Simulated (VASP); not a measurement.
Level of theory: PBE GGA with D3 dispersion (Becke-Johnson damping), VASP's PBE PAW potentials (set 64) (plane waves; VASP).

Input for VASP

**POSCAR**
```
Pb
2.4750
  0.0000000000   1.0000000000   1.0000000000
  1.0000000000   0.0000000000   1.0000000000
  1.0000000000   1.0000000000   0.0000000000
Pb
1
Cart
  0.0000000000   0.0000000000   0.0000000000
```

INCAR:
```
! general
SYSTEM  = Pb
PREC    = Accurate
ENCUT   = 520
LREAL   = .FALSE.
LASPH   = .TRUE.
ICHARG  = 11

! electronic loop
EDIFF   = 1E-7
NELM    = 100
ALGO    = Normal
LMAXMIX = 4

! smearing
ISMEAR  = 0
SIGMA   = 0.05

! functional
GGA     = PE
IVDW    = 12

! output
LWAVE   = .FALSE.
LCHARG  = .FALSE.
LORBIT  = 11
```

File KPOINTS:
```
k-points along high-symmetry lines
15
Line-mode
Reciprocal
  0.000000   0.000000   0.000000 ! GAMMA
  0.500000   0.000000   0.500000 ! X

  0.500000   0.000000   0.500000 ! X
  0.625000   0.250000   0.625000 ! U

  0.375000   0.375000   0.750000 ! K
  0.000000   0.000000   0.000000 ! GAMMA

  0.000000   0.000000   0.000000 ! GAMMA
  0.500000   0.500000   0.500000 ! L

  0.500000   0.500000   0.500000 ! L
  0.500000   0.250000   0.750000 ! W

  0.500000   0.250000   0.750000 ! W
  0.500000   0.000000   0.500000 ! X
```

POTCAR, in this order: Pb_d (PBE.64 set). Program: vasp_std. Read from the step before: CHGCAR.

The resulting files:

File OSZICAR:
```
       N       E                     dE             d eps       ncg     rms          rms(c)
DAV:   1     0.103375395660E+03    0.10338E+03   -0.74256E+03  2006   0.150E+03
DAV:   2     0.741855803411E+00   -0.10263E+03   -0.10047E+03  2040   0.324E+02
DAV:   3    -0.383024898551E+01   -0.45721E+01   -0.45397E+01  2343   0.807E+01
DAV:   4    -0.392925668744E+01   -0.99008E-01   -0.98964E-01  2313   0.128E+01
DAV:   5    -0.393411180934E+01   -0.48551E-02   -0.48549E-02  2556   0.258E+00
DAV:   6    -0.393431090165E+01   -0.19909E-03   -0.19909E-03  2575   0.416E-01
DAV:   7    -0.393431461773E+01   -0.37161E-05   -0.37159E-05  2601   0.513E-02
DAV:   8    -0.393431475802E+01   -0.14029E-06   -0.14021E-06  1936   0.690E-03
DAV:   9    -0.393431476007E+01   -0.20584E-08   -0.14154E-08  1331   0.111E-03
   1 F= -.43439858E+01 E0= -.43431082E+01  d E =-.175539E-02
```

File OUTCAR:
```
 val. band max:        7.5645488389   @ k =   0.5000   0.2321   0.7321

 cond. band min:       7.5754626541   @ k =   0.5714   0.1429   0.5714



 k-point     1 :       0.0000    0.0000    0.0000
  band No.  band energies     occupation
      1      -9.7879      2.00000
      2      -9.7879      2.00000
      3      -9.7879      2.00000
      4      -9.6480      2.00000
      5      -9.6480      2.00000
      6      -4.4714      2.00000
      7      14.7015      0.00000
      8      14.7015      0.00000
      9      14.7015      0.00000
     10      17.0461      0.00000
     11      18.6235      0.00000

 k-point     2 :       0.0357    0.0000    0.0357
  band No.  band energies     occupation
      1      -9.7900      2.00000
      2      -9.7842      2.00000
      3      -9.7842      2.00000
      4      -9.6501      2.00000
      5      -9.6465      2.00000
      6      -4.4387      2.00000
      7      14.4555      0.00000
      8      14.5453      0.00000
      9      14.5453      0.00000
     10      16.9200      0.00000
     11      18.9049      0.00000

 k-point     3 :       0.0714    0.0000    0.0714
  band No.  band energies     occupation
      1      -9.7960      2.00000
      2      -9.7735      2.00000
      3      -9.7735      2.00000
      4      -9.6564      2.00000
      5      -9.6419      2.00000
      6      -4.3404      2.00000
      7      13.8598      0.00000
      8      14.1371      0.00000
      9      14.1371      0.00000
     10      16.6150      0.00000
     11      19.4834      0.00000

 k-point     4 :       0.1071    0.0000    0.1071
  band No.  band energies     occupation
      1      -9.8058      2.00000
      2      -9.7560      2.00000
      3      -9.7560      2.00000
      4      -9.6669      2.00000
      5      -9.6346      2.00000
      6      -4.1766      2.00000
      7      13.1052      0.00000
      8      13.5890      0.00000
      9      13.5890      0.00000
     10      16.2408      0.00000
...
```

The density is held fixed in this step, so its total energy and stress have no physical meaning. Unless said otherwise, spin-orbit coupling is left out, though it shifts the bands of the heavy elements here.

The crystal is Pb in the fcc structure, a metal. The "val. band max" and "cond. band min" lines therefore don't mark a gap: they are only the levels nearest the Fermi level among the sampled k-points, and bands cross between them. The cell was not relaxed at this level.
